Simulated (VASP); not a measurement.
# BAu8 in VASP: single point with PBE

Aim: the single point of BAu8 with PBE.

All numbers are computed with VASP 6.6.1; they aren't measurements. Logs are shortened: lines on timing, memory, paths and dates and some standing lists are left out, and cuts for length are marked.

### Step 1. The cell of the first run

The cell holds a slab with vacuum, 18 atoms: a = 5.770 Å, b = 5.770 Å, c = 26.513 Å, α = 90.00°, β = 90.00°, γ = 90.00°.

### Step 2. Single point, PBE

The input, INCAR:

```
SYSTEM = BAu8
PREC = Accurate
ENCUT = 520
EDIFF = 1E-6
ISMEAR = -1
SIGMA = 0.1
LREAL = Auto
LASPH = .True.
NELM = 100
ALGO = Normal
ISIF = 2
LWAVE = .False.
LCHARG = .False.
LDIPOL = .True.
IDIPOL = 3
DIPOL = 0.5 0.5 0.480
GGA = PE
NBANDS = 106
```

The input, KPOINTS:

```
Automatic mesh
0
Gamma
  5 5 1
  0 0 0
```

The input, POSCAR:

```
BAu8
1.0
    5.7699913344      0.0000000000      0.0000000000
    0.0000000000      5.7699913344      0.0000000000
    0.0000000000      0.0000000000     26.5126724124
Au B
16 2
Direct
    0.2500000000      0.2500000000      0.3394603101
    0.0000000000      0.0000000000      0.4164046471
    0.2500000000      0.2500000000      0.4972699820
    0.0000000000      0.0000000000      0.5824591444
    0.2500000000      0.7500000000      0.3394603101
    0.0000000000      0.5000000000      0.4164046471
    0.2500000000      0.7500000000      0.4972699820
    0.0000000000      0.5000000000      0.5771486078
    0.7500000000      0.2500000000      0.3394603101
    0.5000000000      0.0000000000      0.4164046471
    0.7500000000      0.2500000000      0.4972699820
    0.5000000000      0.0000000000      0.5771486078
    0.7500000000      0.7500000000      0.3394603101
    0.5000000000      0.5000000000      0.4164046471
    0.7500000000      0.7500000000      0.4972699820
    0.5000000000      0.5000000000      0.5824591444
    0.0000000000      0.0000000000      0.6556314589
    0.5000000000      0.5000000000      0.6556314589
```

Potentials or basis: VASP PAW PBE potentials, release 64 (Au, B).

The run is started by

```bash
> cat potpaw_PBE.64/Au/POTCAR potpaw_PBE.64/B/POTCAR > POTCAR
> mpirun -np 1 vasp_std > vasp.out
```

OUTCAR:

```text
SYSTEM = BAu8
   PREC = Accurate
   ENCUT = 520
   EDIFF = 1E-6
   ISMEAR = -1
   LREAL = Auto
   LASPH = .True.
   NELM = 100
   ISIF = 2
   GGA = PE

 ion  position               nearest neighbor table
   1  0.250  0.250  0.339-   5 2.88   9 2.88   5 2.88   9 2.88  10 2.88  14 2.88   6 2.88   2 2.88

   2  0.000  0.000  0.416-   6 2.88  10 2.88   6 2.88  10 2.88   5 2.88  13 2.88   1 2.88   9 2.88
                             3 2.96  15 2.96   7 2.96  11 2.96
   3  0.250  0.250  0.497-   7 2.88  11 2.88   7 2.88  11 2.88   8 2.94  12 2.94   6 2.96  14 2.96
                            10 2.96   2 2.96   4 3.04  16 3.04
   4  0.000  0.000  0.582-  17 1.94  12 2.89   8 2.89   8 2.89  12 2.89  15 3.04   3 3.04  11 3.04
                             7 3.04
   5  0.250  0.750  0.339-   1 2.88  13 2.88   1 2.88  13 2.88   2 2.88  14 2.88   6 2.88  10 2.88
[... 17 lines left out ...]
  14  0.500  0.500  0.416-   6 2.88  10 2.88  10 2.88   6 2.88   5 2.88  13 2.88   1 2.88   9 2.88
                             3 2.96  15 2.96   7 2.96  11 2.96
  15  0.750  0.750  0.497-   7 2.88  11 2.88  11 2.88   7 2.88   8 2.94  12 2.94   6 2.96  14 2.96
                            10 2.96   2 2.96   4 3.04  16 3.04
  16  0.500  0.500  0.582-  18 1.94  12 2.89   8 2.89  12 2.89   8 2.89  15 3.04   3 3.04  11 3.04
                             7 3.04
  17  0.000  0.000  0.656-   4 1.94
  18  0.500  0.500  0.656-  16 1.94

  LATTYP: Found a simple tetragonal cell.
 ALAT       =     5.7699913344
 C/A-ratio  =     4.5949241300

  Lattice vectors:

 A1 = (   5.7699913344,   0.0000000000,   0.0000000000)
 A2 = (   0.0000000000,   5.7699913344,   0.0000000000)
 A3 = (   0.0000000000,   0.0000000000,  26.5126724124)

Analysis of symmetry for initial positions (statically):
=====================================================================
 Subroutine PRICEL returns following result:

  LATTYP: Found a simple tetragonal cell.
 ALAT       =     4.0799999999
 C/A-ratio  =     6.4982040227

  Lattice vectors:

 A1 = (   2.8849956672,  -2.8849956672,   0.0000000000)
 A2 = (   2.8849956672,   2.8849956672,   0.0000000000)
 A3 = (   0.0000000000,   0.0000000000,  26.5126724124)

   2 primitive cells build up your supercell.

 Routine SETGRP: Setting up the symmetry group for a
 simple tetragonal supercell.

 Subroutine GETGRP returns: Found  8 space group operations
 (whereof  8 operations were pure point group operations)
 out of a pool of 16 trial point group operations.

The static configuration has the point symmetry C_4v.

Analysis of symmetry for dynamics (positions and initial velocities):
=====================================================================
 Subroutine PRICEL returns following result:

  LATTYP: Found a simple tetragonal cell.
 ALAT       =     4.0799999999
 C/A-ratio  =     6.4982040227

  Lattice vectors:

 A1 = (   2.8849956672,  -2.8849956672,   0.0000000000)
 A2 = (   2.8849956672,   2.8849956672,   0.0000000000)
 A3 = (   0.0000000000,   0.0000000000,  26.5126724124)

   2 primitive cells build up your supercell.

 Routine SETGRP: Setting up the symmetry group for a
 simple tetragonal supercell.

 Subroutine GETGRP returns: Found  8 space group operations
 (whereof  8 operations were pure point group operations)
 out of a pool of 16 trial point group operations.

The dynamic configuration has the point symmetry C_4v.

 Subroutine INISYM returns: Found  8 space group operations
 (whereof  8 operations are pure point group operations),
 and found     2 'primitive' translations

----------------------------------------------------------------------------------------

                                     Primitive cell

  volume of cell :     441.3406

  direct lattice vectors                    reciprocal lattice vectors
     2.884995667 -2.884995667  0.000000000     0.173310486 -0.173310486  0.000000000
     2.884995667  2.884995667  0.000000000     0.173310486  0.173310486  0.000000000
     0.000000000  0.000000000 26.512672412     0.000000000  0.000000000  0.037717812

  length of vectors
     4.080000000  4.080000000 26.512672412     0.245098039  0.245098039  0.037717812

  position of ions in fractional coordinates (direct lattice)
     0.000000000  0.500000000  0.339460310
     0.000000000  0.000000000  0.416404647
[... 21 lines left out ...]

 KPOINTS: Automatic mesh

Automatic generation of k-mesh.
 Grid dimensions read from file:
 generate k-points for:    5    5    1

 Generating k-lattice:

  Cartesian coordinates                     Fractional coordinates (reciprocal lattice)
     0.034662097  0.000000000  0.000000000     0.200000000  0.000000000  0.000000000
     0.000000000  0.034662097  0.000000000     0.000000000  0.200000000  0.000000000
     0.000000000  0.000000000  0.037717812     0.000000000  0.000000000  1.000000000

  Length of vectors
     0.034662097  0.034662097  0.037717812

  Shift w.r.t. Gamma in fractional coordinates (k-lattice)
     0.000000000  0.000000000  0.000000000

 Subroutine IBZKPT returns following result:
 ===========================================

 Found      6 irreducible k-points:

 Following reciprocal coordinates:
            Coordinates               Weight
  0.000000  0.000000  0.000000      1.000000
  0.200000  0.000000  0.000000      4.000000
  0.400000  0.000000  0.000000      4.000000
  0.200000  0.200000  0.000000      4.000000
  0.400000  0.200000  0.000000      8.000000
  0.400000  0.400000  0.000000      4.000000
   k-points           NKPTS =      6   k-points in BZ     NKDIM =      6   number of bands    NBANDS=    106
   number of dos      NEDOS =    301   number of ions     NIONS =     18
   total plane-waves  NPLWV = 460800
   dimension x,y,z NGX =    48 NGY =   48 NGZ =  200
   dimension x,y,z NGXF=    96 NGYF=   96 NGZF=  400
   ions per type =              16   2
   NGX,Y,Z   is equivalent  to a cutoff of  13.83, 13.83, 12.54 a.u.
   NGXF,Y,Z  is equivalent  to a cutoff of  27.66, 27.66, 25.08 a.u.
 SYSTEM =  BAu8
   PREC   = accura    normal or accurate (medium, high low for compatibility)
   ISTART =      0    job   : 0-new  1-cont  2-samecut
   ICHARG =      2    charge: 1-file 2-atom 10-const
   ISPIN  =      1    spin polarized calculation?
   LNONCOLLINEAR =      F non collinear calculations
   LSORBIT =      F    spin-orbit coupling
   LASPH  =      T    aspherical Exc in radial PAW
   ENCUT  =  520.0 eV  38.22 Ry    6.18 a.u.  10.73 10.73 49.30*2*pi/ulx,y,z
   NELM   =    100;   NELMIN=  2; NELMDL= -5     # of ELM steps
   EDIFF  = 0.1E-05   stopping-criterion for ELM
   LREAL  =      T    real-space projection
   EDIFFG = 0.1E-04   stopping-criterion for IOM
   NSW    =      0    number of steps for IOM
   IBRION =     -1    ionic relax: 0-MD 1-quasi-New 2-CG
   NFREE  =      0    steps in history (QN), initial steepest desc. (CG)
   ISIF   =      2    stress and relaxation
   ISYM   =      2    0-nonsym 1-usesym 2-fastsym
   POTIM  = 0.5000    time-step for ionic-motion
   TEBEG  =    0.0;   TEEND  =   0.0 temperature during run
   PSTRESS=    0.0 pullay stress
   NELECT =     182.0000    total number of electrons
   NUPDOWN=      -1.0000    fix difference up-down
   EMIN   =  10.00;   EMAX   =-10.00  energy-range for DOS
   EFERMI =   0.00;   METHOD = LEGACY
   ISMEAR =    -1;   SIGMA  =   0.10  broadening in eV -4-tet -1-fermi 0-gaus
   EFERMI_NEDOS =   21; number of points for ismear=-14 and -15
   IALGO  =     38    algorithm
   IMIX   =      4    mixing-type and parameters
     AMIX     =   0.40;   BMIX     =  1.00
     AMIX_MAG =   1.60;   BMIX_MAG =  1.00
  volume/ion in A,a.u.               =      49.04       330.92
  Fermi-wavevector in a.u.,A,eV,Ry     =   0.967158  1.827663 12.726812  0.935394
  Thomas-Fermi vector in A             =   2.097020
   LORBIT       =      0    0 simple, 1 ext, 2 COOP (PROOUT), +10 PAW based schemes
   GGA     = PE    functional components
   LHFCALC =     F    Hartree Fock is set to
   AEXX    =    0.0000 exact exchange contribution
   IVDW    =     0    specifies the selected vdW correction
   LEPSILON=     F    determine dielectric tensor
   LRPA    =     F    only Hartree local field effects (RPA)
 non-spin polarized calculation
  energy-cutoff  :      520.00
  volume of cell :      882.68
 maximum number of plane-waves:     23822
 NGX is ok and might be reduce to    48
   NGX = 21   NGY = 21   NGZ = 99

 dipolmoment           0.000000      0.000000     -0.936954 electrons x Angstroem

 number of electron     182.0000035 magnetization

 dipolmoment           0.000000      0.000000      0.042757 electrons x Angstroem

 Free energy of the ion-electron system (eV)
  ---------------------------------------------------
  ext. energy  EPLUGINS =         0.00000000
  ---------------------------------------------------
  free energy    TOTEN  =       -54.64882781 eV

  energy without entropy =      -54.41109364  energy(sigma->0) =      -54.52996073

 E-fermi :  -0.4444     XC(G=0):  -5.0398

 val. band max:       -0.4975915076   @ k =   0.4000   0.2000   0.0000
 cond. band min:      -0.3910360618   @ k =   0.2000   0.2000   0.0000
 fundamental gap:      0.1065554457
 Fermi energy:        -0.4443668930

 k-point     1 :       0.0000    0.0000    0.0000
  band No.  band energies     occupation
      1      -9.5275      2.00000
      2      -8.6685      2.00000
      3      -8.3702      2.00000
      4      -7.6848      2.00000
      5      -7.1630      2.00000
      6      -7.1630      2.00000
[... 625 lines left out ...]
    102       2.2615      0.00000
    103       3.3825      0.00000
 [bands above 103 left out]

------------------------ aborting loop because EDIFF is reached ----------------------------------------

 vacuum level on the upper side and lower side of the slab       (xc-potential included)         0.110        -0.134

  FORCE on cell =-STRESS in cart. coord.  units (eV):
  Direction    XX          YY          ZZ          XY          YZ          ZX
  --------------------------------------------------------------------------------------
  -------------------------------------------------------------------------------------
  Total       -4.2527573     -4.2527573      2.5081120      0.0000000      0.0000000      0.0000000
  in kB       -7.7192899     -7.7192899      4.5525390      0.0000000      0.0000000      0.0000000
  external PRESSURE =      -3.6286803 kB  Pullay stress =       0.0000000 kB

 VOLUME and BASIS-vectors are now :
 -----------------------------------------------------------------------------
  energy-cutoff  :      520.00
  volume of cell :      882.68
      direct lattice vectors                 reciprocal lattice vectors
     5.769991334  0.000000000  0.000000000     0.173310486  0.000000000  0.000000000
     0.000000000  5.769991334  0.000000000     0.000000000  0.173310486  0.000000000
     0.000000000  0.000000000 26.512672412     0.000000000  0.000000000  0.037717812

 POSITION                                       TOTAL-FORCE (eV/Angst)
 -----------------------------------------------------------------------------------
      1.44250      1.44250      9.00000         0.000000     -0.000000     -0.329974
      0.00000      0.00000     11.04000        -0.000000      0.000000      0.354948
      1.44250      1.44250     13.18396         0.000000     -0.000000     -0.008104
      0.00000      0.00000     15.44255         0.000000      0.000000     -0.089752
      1.44250      4.32749      9.00000        -0.000000      0.000000     -0.329974
      0.00000      2.88500     11.04000         0.000000      0.000000      0.338495
[... 10 lines left out ...]
      0.00000      0.00000     17.38254         0.000000     -0.000000      0.077603
      2.88500      2.88500     17.38254         0.000000     -0.000000      0.077603
 -----------------------------------------------------------------------------------
    total drift:                                0.000000      0.000000      0.039442

  FREE ENERGIE OF THE ION-ELECTRON SYSTEM (eV)
  ---------------------------------------------------
  free  energy   TOTEN  =       -54.6488278073 eV

  energy  without entropy=      -54.4110936427  energy(sigma->0) =      -54.52996073

 vacuum level on the upper side and lower side of the slab         4.905         4.657
```

It took 17 min on 1 thread of AMD EPYC 9R45 (Zen 5), shared host; peak memory 1 GiB.

What came out:

```yaml
Free_energy: -54.6488 eV
Largest_force: 0.355 eV/Å
Band_gap_on_the_k_mesh: zero (bands 91 and 92 overlap by 0.60 eV)
```

Forces on the atoms (eV/Å):
```
Au   0.000  0.000 -0.330
Au   0.000  0.000  0.355
Au   0.000  0.000 -0.008
Au   0.000  0.000 -0.090
Au   0.000  0.000 -0.330
Au   0.000  0.000  0.338
Au   0.000  0.000 -0.008
Au   0.000  0.000 -0.005
Au   0.000  0.000 -0.330
Au   0.000  0.000  0.338
Au   0.000  0.000 -0.008
Au   0.000  0.000 -0.005
Au   0.000  0.000 -0.330
Au   0.000  0.000  0.355
Au   0.000  0.000 -0.008
Au   0.000  0.000 -0.090
B    0.000  0.000  0.078
B    0.000  0.000  0.078
```

Levels at points of the mesh, in eV from the Fermi level:
```
           k point  band 89  band 90  band 91  band 92  band 93  band 94
(0.00, 0.00, 0.00)    -0.43    -0.36    -0.08    -0.08     0.20     0.20
```

Caveat: spin-orbit coupling is left out, which moves the levels of the heavy elements.

The gap in the log of VASP goes by the Fermi energy; the results here count the filled bands.